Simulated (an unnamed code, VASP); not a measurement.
# Cross-check of Te2W between VASP and the unnamed code, part 2 of 3

Aim: how closely do two programs agree when they are given the same cell, functional and k mesh? The cell is taken from a series of runs on this material, whose earlier steps may have relaxed, scaled, displaced or heated it; both programs get it as it stands.

VASP 6.6.1 and the unnamed code.

So far: The starting structure; VASP: zone-centre phonons, PBEsol, pair 1.

### 3. The unnamed code: zone-centre phonons, PBEsol, pair 1

Level of this step: the unnamed code beside VASP: Kohn-Sham DFT, plane waves, PBEsol (unnamed code).

The unnamed code runs on its PAW soft_1 files.

The same cell, functional and mesh now go to the unnamed code, which takes its cutoff from its data sets.

input.yaml

```yaml
crystal:
  lattice:
    - [3.4952615932, 0.0, 0.0]
    - [-1.7476307966, 3.0875250392, 0.0]
    - [0.0, 0.0, 31.0]
  atoms:
    - { symbol: W, position: [0.3343871047, 0.6687742094, 0.3225806452] }
    - { symbol: Te, position: [0.666139781, 0.332279562, 0.3805345199] }
    - { symbol: Te, position: [0.666139781, 0.332279562, 0.2646267705] }
  periodic: [true, true, false]
kpoints:
  mp_grid: { grid: [9, 9, 1] }
hamiltonian:
  xc: pbesol
  pseudopotentials: { kind: paw, paw: { folder: soft_1 }, xc_functional: pbe }
scf:
  occupations: { method: fixed }
output:
  eigenvalues: true
phonons:
  method: dfpt
```

Launch:

```bash
dft run input.yaml --threads 4 --pin off --max-ram 16384MiB --backend cpu --events-out ev --progress --plain --runs-dir out
```

Numbers of over 12 decimals in the logs are rounded to 6 here.

What it wrote:

```text
Warning: crystal.symmetry: narrowed to the stabiliser of the run's FFT grids — unitary ops 4 → 2. A phonons.method: dfpt run fills in the rows of the dynamical matrix that it does not solve by its symmetry operations, which is exact only for operations that map its FFT grids onto themselves: filled in by any other, the frequencies could depend on the order in which like atoms are typed, or, by more than the grids' own error, on where the crystal sits among the grids' points. Excluded: 2 operations. The run can therefore solve more perturbations, solve them on more k-points, or both, and cost more. [rest of the remark cut]
Engine: dft, aarch64-unknown-linux-gnu
Pseudopotentials: kind: paw
Pseudopotential: W, paw, valence charge 14, recommended cutoff 420 eV (normal), soft_1/W.paw
Pseudopotential: Te, paw, valence charge 16, recommended cutoff 420 eV (normal), soft_1/Te.paw
Functional definition: PBEsol
  exchange = pbesol_x
  correlation = pbesol_c
Crystal: 3 atoms, lattice volume = 334.543 Å³
Basis set: ecut = 420 eV, 6481 PW (Γ), exchange–correlation on 48×48×432 points (8 copies of the dense FFT grid, shifted against one another)
Bands: 28, of which v1, the nominal top of the filled ones, is band 23 counted from 1 (22 counted from 0)
Symmetry: 4 space group operations
k-points: 25 of 81 (irreducible under 2 space group operations, time reversal used)
Non-local potential: W, projectors of the file, l = 0: 3, l = 1: 2, l = 2: 2, l = 3: 1
Non-local potential: Te, projectors of the file, l = 0: 2, l = 1: 2, l = 2: 2, l = 3: 1
PAW form: soft (Blöchl's): semilocal exchange-correlation on the pseudo side does not see the compensation charge
PAW frozen core: W, regenerated for the run's functional, and the local potential with it (the file was generated under x = pbe(κ = 0.804, μ = 0.219515), c = pbe(β = 0.066725))
PAW frozen core: Te, regenerated for the run's functional, and the local potential with it (the file was generated under x = pbe(κ = 0.804, μ = 0.219515), c = pbe(β = 0.066725))
PAW one-centre angular grid: W, 590 points (default); XC on 64 Gauss nodes
PAW one-centre angular grid: Te, 590 points (default); XC on 64 Gauss nodes
Initial density: superposition of atomic densities (neutral atoms: chi_scale 0, normalization atom)
Initial wavefunctions: pseudopotential atomic-orbital guess
Functional: x = pbesol(κ = 0.804, μ = 0.123457), c = pbesol(β = 0.046)
SCF iter   1: F=—  HF=-24061.423395 eV  |F-HF|=—  |Δ(HF+E_count)|=         —  Δρ=1.42e-2  dr2=2.50e0  ethr=3.10e-3  ⟨swp⟩=7.2  Hψ=3641  notcnv=0  defer=70
preconditioner: auto → Resta (q_TF=auto, 1.960 Å⁻¹)  ε∞=2.2  [insulator: Δε(μ)=0.857 eV  Ē_g=7.742 eV  n_scr=18 (ndim 8)  ℏωp=8.6 eV  f_vac=0.744  ε∞_Penn≈2.2  vacuum switching on, ρ_ref=4.3e-3 e/Å³]
SCF iter   2: F=—  HF=-24061.220579 eV  |F-HF|=—  |Δ(HF+E_count)|=   2.03e-1  Δρ=1.39e-2  dr2=1.80e0  ethr=3.10e-3  ⟨swp⟩=4.7  Hψ=1690  notcnv=0  defer=64
SCF iter   3: F=—  HF=-24060.991191 eV  |F-HF|=—  |Δ(HF+E_count)|=   2.29e-1  Δρ=5.29e-3  dr2=1.83e-1  ethr=3.10e-3  ⟨swp⟩=3.7  Hψ=1111  notcnv=0  defer=72
SCF iter   4: F=—  HF=-24060.957921 eV  |F-HF|=—  |Δ(HF+E_count)|=   3.33e-2  Δρ=1.64e-3  dr2=7.01e-3  ethr=3.97e-4  ⟨swp⟩=3.1  Hψ=1339  notcnv=0  defer=73
SCF iter   5: F=—  HF=-24060.958075 eV  |F-HF|=—  |Δ(HF+E_count)|=   1.54e-4  Δρ=5.09e-4  dr2=4.48e-4  ethr=1.52e-5  ⟨swp⟩=3.4  Hψ=1499  notcnv=0  defer=75
SCF iter   6: F=—  HF=-24060.958218 eV  |F-HF|=—  |Δ(HF+E_count)|=   1.43e-4  Δρ=1.63e-4  dr2=9.09e-5  ethr=9.73e-7  ⟨swp⟩=3.8  Hψ=1643  notcnv=0  defer=75
SCF iter   7: F=—  HF=-24060.958186 eV  |F-HF|=—  |Δ(HF+E_count)|=   3.21e-5  Δρ=3.79e-5  dr2=5.83e-6  ethr=1.98e-7  ⟨swp⟩=3.2  Hψ=1491  notcnv=0  defer=75
SCF iter   8: F=—  HF=-24060.958192 eV  |F-HF|=—  |Δ(HF+E_count)|=   5.83e-6  Δρ=1.61e-5  dr2=1.07e-6  ethr=1.27e-8  ⟨swp⟩=3.7  Hψ=1591  notcnv=0  defer=73
SCF iter   9: F=—  HF=-24060.958275 eV  |F-HF|=—  |Δ(HF+E_count)|=   8.28e-5  Δρ=2.50e-6  dr2=1.71e-8  ethr=2.32e-9  ⟨swp⟩=3.5  Hψ=1444  notcnv=0  defer=75
SCF iter  10: F=—  HF=-24060.958275 eV  |F-HF|=—  |Δ(HF+E_count)|=   4.10e-9  Δρ=1.33e-6  dr2=6.89e-9  ethr=3.72e-11  ⟨swp⟩=3.7  Hψ=1490  notcnv=0  defer=75
SCF iter  11: F=-24060.958275 eV  HF=-24060.958275 eV  |F-HF|=4.37e-11  |Δ(HF+E_count)|=  8.88e-10  Δρ=1.26e-7  dr2=5.58e-11  ethr=1.00e-12  ⟨swp⟩=27.6  Hψ=8797  notcnv=0
SCF 1 converged in 11 iterations: F = -24060.958275 eV  dr2 = 5.58e-11
  greatest PAW one-centre occupation: 0.999 electrons in one spin orbital (limit 2), on the W atom at site 0 (counted from 0), in its partial waves of l = 0
DFPT response loops at Γ: preconditioner auto → none (the input reference at scf.mixing.eps_inf says where Resta's filter doesn't serve); β = 0.50; Broyden in place of MSR1
SCF converged after 11 iterations
Free energy (F): -24060.958275 eV
Harris-Foulkes:  -24060.958275 eV  (|F-HF|=4.37e-11)
Internal energy: -24060.958275 eV  (E = F + TS)
E sigma→0 (E₀):  -24060.958275 eV
Fermi energy:    -4.782168 eV
--- Per-component energies (eV) ---
  E_band       = -1408.269792
  E_kinetic    = 768.999417
  E_local      = -108847.270711  (includes V_loc(G=0)·N_el)
  E_nonlocal   = 115.757584
  E_hartree    = 53974.681554
  E_xc         = -508.875736
  E_vxc        = -434.948460  (∫ρ·V_xc dr)
  E_paw        = -17640.418968  (= ΣΔE_a)
  E_vpaw       = -960.170124  (= ΣTr[D̂ρ^β])
  E_aug_tail   = 0.000313  (compensation charges beyond the density's cutoff)
  E_ewald      = 48075.196792
  E_core_change = 0.971480  (= ΣΔE_core)
  E_smearing   = -0.000000  (= −TS)
  E_closure    = -0.000000  (closes the sum)
  Σ components = -24060.958275   (vs F -24060.958275, Δ=0.00e0)
--- Band table (eV; the first three rows and the last of 25) ---
  k-point 0: bands = [... 19 lower, -6.5448, -5.7622, -5.6216, -5.2986, -1.6862 (-1.6862°), -1.5569 (-1.5568°), -1.4343 (-1.4343°), -1.2157, ... 1 higher]
  k-point 1: bands = [... 19 lower, -6.3961, -5.8611, -5.7406, -5.3362, -2.3137, -2.1892, -1.5575 (-1.5575°), -1.3566, ... 1 higher]
  k-point 2: bands = [... 19 lower, -6.3663, -6.0711, -5.9975, -5.6162, -3.1143, -2.3814, -2.2186, -0.9898, ... 1 higher]
  k-point 24: bands = [... 19 lower, -7.8271, -7.2785, -6.1268, -5.3218, -3.3267, -2.6824, -2.4741, -0.7950, ... 1 higher]
  ° read free of the cell's end (the report's vacuum.weakly_bound_levels)
--- Phonons (Γ-DFPT): 9 representative perturbations + reference, on 25 of 81 k-points (Σ response iterations 35) ---
  ASR residual: 1.459e-4 → 0.000e0 eV/Å²; symmetrization residual: 1.025e-5 eV/Å²
  The last average, over the group as it would stand without the narrowing to the FFT grids, took up to 5.014e-6 eV/Å² of the zone centre's force constants
  ASR residual per site (eV/Å²): 1.46e-4 3.42e-5 2.41e-5
  Γ frequencies (cm⁻¹): 0.00 0.00 0.00 121.30 121.99 178.47 196.47 198.25 245.65
  non-analytic LO–TO correction: not included (Born effective charges unavailable; polar crystals: no LO–TO splitting at Γ)
```

Wall time 62 s (4 threads of Arm Neoverse V2, shared host); peak memory 1.2 GiB.

### 4. Differences

Known differences besides the potentials themselves: fixed occupations in the unnamed code, narrow Gaussian smearing in VASP; the unnamed code cuts the interaction across the vacuum, VASP repeats the sheet without a dipole correction; the data sets hold 46 valence electrons in the unnamed code (on its PAW soft_1 files) and 18 in VASP; the cutoff is 420 eV in the unnamed code and 600 eV in VASP; the unnamed code makes its cores anew for this functional, VASP keeps those of its PBE data sets. Total energies have different zeros and are not compared.

Compared:

```csv
quantity,unnamed code,VASP,difference
optical mode 1 (cm⁻¹),121.3,121.1,+0.18 %
optical mode 2 (cm⁻¹),122.0,121.7,+0.22 %
optical mode 3 (cm⁻¹),178.5,179.6,-0.66 %
optical mode 4 (cm⁻¹),196.5,195.9,+0.27 %
optical mode 5 (cm⁻¹),198.2,197.7,+0.28 %
optical mode 6 (cm⁻¹),245.7,245.2,+0.18 %
```

Modes are paired by rising frequency, not by their patterns, so a pair may set unlike modes beside each other; they are those without the splitting of longitudinal modes. Where the cell holds vacuum, a pressure given here is an average over it and none of the material.

### 5. VASP: zone-centre phonons, PBEsol, pair 2

Second derivatives magnify differences that forces hide, and they need a tight electronic threshold.

INCAR

```
SYSTEM = Te2W
PREC = Accurate
ENCUT = 600
EDIFF = 1E-08
NELM = 120
ISMEAR = 0
SIGMA = 0.01
LREAL = .FALSE.
ALGO = Normal
GGA = PS
NBANDS = 15
LASPH = .TRUE.
LORBIT = 11
LWAVE = .FALSE.
LCHARG = .FALSE.
ISIF = 2
IBRION = 8
GGA_COMPAT = .FALSE.
EFERMI = MIDGAP
NELMDL = -8
KPAR = 2
```

POSCAR

```
Te2W
1.0
    3.6001194409      0.0000000000      0.0000000000
   -1.8000597205      3.0269853326      0.0000000000
    0.0000000000      0.0000000000     31.0000000000
W Te
1 2
Direct
    0.3316652460      0.6633304921      0.3225806452
    0.6675007103      0.3350014207      0.3803057723
    0.6675007103      0.3350014207      0.2648555181
```

KPOINTS

```
Automatic mesh
0
Gamma
9 9 1
0 0 0
```

Potentials, in the order of the species: W and Te (PBE family, release 64).

Launch:

```bash
mpirun -np 2 vasp_std
```

What it wrote:

```text
[banner, memory and clock lines left out]
running    2 mpi-ranks, on    1 nodes
[...]
[... a notice as in an earlier step ...]

 LDA part: xc-table for (Slater+PW92), standard interpolation
 POSCAR, INCAR and KPOINTS ok, starting setup
[...]
entering main loop
       N       E                     dE             d eps       ncg     rms          rms(c)
DAV:   1     0.123443256859E+03    0.12344E+03   -0.55896E+03   750   0.913E+02
DAV:   2    -0.686657433209E+01   -0.13031E+03   -0.12212E+03  1260   0.144E+02
DAV:   3    -0.214245796938E+02   -0.14558E+02   -0.14317E+02  1093   0.582E+01
DAV:   4    -0.218404005081E+02   -0.41582E+00   -0.41357E+00   949   0.130E+01
[...]
DAV:  28    -0.210656455713E+02   -0.24118E-06   -0.37138E-09   663   0.350E-04    0.246E-04
DAV:  29    -0.210656455990E+02   -0.27784E-07    0.51688E-10   690   0.220E-04    0.243E-04
DAV:  30    -0.210656456079E+02   -0.88419E-08    0.98685E-10   718   0.400E-05
   1 F= -.21065646E+02 E0= -.21065646E+02  d E =0.000000E+00
[...]
RMM:  10    -0.374824840335E-01    0.91633E-07   -0.51977E-09  1404   0.372E-05    0.166E-05
RMM:  11    -0.374824249665E-01    0.59067E-07    0.18886E-09  1282   0.161E-05    0.421E-06
RMM:  12    -0.374824179639E-01    0.70027E-08   -0.12619E-08  1368   0.660E-06    0.210E-06
 first order change of Fermi-energy   0.95725E-02
 force on displaced ion       2 direction 2 :   0.000  -7.309  -0.317
 Linear response progress:
  Degree of freedom:   6/  6
       N       E                     dE             d eps       ncg     rms          rms(c)
RMM:   1    -0.864477000356E-01   -0.86448E-01    0.55205E-02  1738   0.115E+00
RMM:   2    -0.853993561934E-01    0.10483E-02   -0.27410E-03  1219   0.328E-01    0.202E-01
RMM:   3    -0.852121450355E-01    0.18721E-03   -0.60498E-04  1251   0.139E-01    0.179E-01
RMM:   4    -0.851718523423E-01    0.40293E-04   -0.17040E-04  1244   0.587E-02    0.934E-02
[...]
RMM:  17    -0.851906599335E-01   -0.45395E-07    0.26351E-09  1458   0.429E-05    0.610E-06
RMM:  18    -0.851906788091E-01   -0.18876E-07   -0.65544E-08  1412   0.218E-05    0.957E-06
RMM:  19    -0.851906789149E-01   -0.10581E-09   -0.36729E-08  1281   0.899E-06    0.366E-06
 first order change of Fermi-energy   0.13902E+01
 force on displaced ion       2 direction 3 :   0.000  -0.315 -13.433
 Linear response finished
```

OUTCAR, selected parts (step 5):

```text
  Total       -1.8897052     -0.4957364     -0.1609473      0.0000000      0.0000000      0.0000000
  in kB       -8.9622227     -2.3511075     -0.7633176      0.0000000      0.0000000      0.0000000
  external PRESSURE =      -4.0255493 kB  Pullay stress =       0.0000000 kB

 POSITION                                       TOTAL-FORCE (eV/Angst)
 -----------------------------------------------------------------------------------
     -0.00000      2.00789     10.00000        -0.000000      0.002705      0.000000
      1.80006      1.01404     11.78948         0.000000     -0.001352     -0.043255
      1.80006      1.01404      8.21052         0.000000     -0.001352      0.043255
 -----------------------------------------------------------------------------------
    total drift:                               -0.000000      0.000459     -0.000003

[... 1 part as in an earlier step ...]

[... 1 further part left out ...]
```

### 6. The unnamed code: zone-centre phonons, PBEsol, pair 2

The same cell, functional and mesh now go to the unnamed code, which takes its cutoff from its data sets.

The cell is taken from a series of runs on this material, whose earlier steps may have relaxed, scaled, displaced or heated it; both programs get it as it stands.

input.yaml, the sections that differ from step 3:

```yaml
crystal:
  lattice:
    - [3.6001194409, 0.0, 0.0]
    - [-1.8000597205, 3.0269853326, 0.0]
    - [0.0, 0.0, 31.0]
  atoms:
    - { symbol: W, position: [0.331665246, 0.6633304921, 0.3225806452] }
    - { symbol: Te, position: [0.6675007103, 0.3350014207, 0.3803057723] }
    - { symbol: Te, position: [0.6675007103, 0.3350014207, 0.2648555181] }
  periodic: [true, true, false]
# kpoints, hamiltonian, scf, output, phonons: as in step 3
```

Launch:

```bash
dft run input.yaml --threads 4 --pin off --max-ram 16384MiB --backend cpu --events-out ev --progress --plain --runs-dir out
```

What it wrote:

```text
[...]
Crystal: 3 atoms, lattice volume = 337.823 Å³
Basis set: ecut = 420 eV, 6535 PW (Γ), exchange–correlation on 60×60×432 points (8 copies of the dense FFT grid, shifted against one another)
Bands: 28, of which v1, the nominal top of the filled ones, is band 23 counted from 1 (22 counted from 0)
Symmetry: 4 space group operations
[...]
k-point 24: bands = [... 19 lower, -7.7893, -7.4049, -6.1911, -5.2062, -3.2834, -3.0519, -2.3928, -0.8967, ... 1 higher]
  ° read free of the cell's end (the report's vacuum.weakly_bound_levels)
[...]
ASR residual: 1.987e-4 → 0.000e0 eV/Å²; symmetrization residual: 3.845e-5 eV/Å²
[...]
ASR residual per site (eV/Å²): 1.99e-4 4.24e-5 1.89e-5
  Γ frequencies (cm⁻¹): 0.00 0.00 0.00 120.95 121.76 178.18 195.11 198.47 244.70
[...]
[key lines of the parts left out:]
SCF converged after 11 iterations
Free energy (F): -24060.944061 eV
Fermi energy:    -4.800665 eV
```

The job ended after 68 s (4 threads of Arm Neoverse V2, shared host; peak memory 1.3 GiB).

### 7. Differences

What differs besides the data sets and the points named for the pairs above, as far as they apply: the data sets hold 46 valence electrons in the unnamed code (on its PAW soft_1 files) and 18 in VASP. Total energies have different zeros and are not compared.

Compared:

```csv
quantity,unnamed code,VASP,difference
optical mode 1 (cm⁻¹),121.0,120.7,+0.17 %
optical mode 2 (cm⁻¹),121.8,121.5,+0.19 %
optical mode 3 (cm⁻¹),178.2,179.3,-0.64 %
optical mode 4 (cm⁻¹),195.1,194.5,+0.29 %
optical mode 5 (cm⁻¹),198.5,197.9,+0.27 %
optical mode 6 (cm⁻¹),244.7,244.3,+0.17 %
```

Modes are paired by rising frequency, not by their patterns, so a pair may set unlike modes beside each other; they are those without the splitting of longitudinal modes. Where the cell holds vacuum, a pressure given here is an average over it and none of the material.

(Part 2 of 3 ends here.)

[Lines on the potential files, build, host, timing and source positions are cut from VASP's logs without a mark.]

[Logs are printed without paths, hosts, clocks, repeated set-up lines and the standing remarks that a program may print on its own settings, such as how far it seeks lower states.]

[Hosts, paths, dates, database ids (printed as entryN), source tags and the programs' standing remarks are cut or masked in the printed files.]

[VASP runs that did not converge can be left out without a line of their own.]
